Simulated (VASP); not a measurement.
Computed with PBEsol GGA, VASP's PBE PAW potentials (set 64) (plane waves; VASP). For the alloy's cell: Run with 400 eV cut-off, 8×8×15 Γ-centred mesh, tetrahedra with Blöchl corrections, potentials Cu Au.

```csv
end member,E (eV/atom),V (Å³/atom),gap (eV)
Au (fcc),-3.9238,16.99,0.00
Cu (fcc),-4.3094,11.31,0.00
```

A hypothetical ordered cell with a fraction 0.50 of the second end member (Cu and Au in alternating {111} layers, L1₁ type, not the L1₀ order of real CuAu) relaxes to

```
AuCu
1.0
    0.24921     3.74830     3.74497
    4.00455    -0.00704     4.00045
    1.99875     1.99875     0.00000
Cu Au
2 2
Direct
  0.00000   0.00000   0.00000
  0.00000   0.50000   0.00000
  0.50000   0.00000   0.00000
  0.50000   0.50000   0.00000
```

Unless said otherwise, spin-orbit coupling is left out, though it shifts the bands of the heavy elements here.

Question: Estimate the mixing energy, the deviation from a linear volume and the gap.

Answer: Its energy is -4.0996 eV/atom, so the mixing energy is 17 meV/atom. The volume of 14.50 Å³/atom lies +2.5 % from the linear mean. The cell is without a gap at this level.
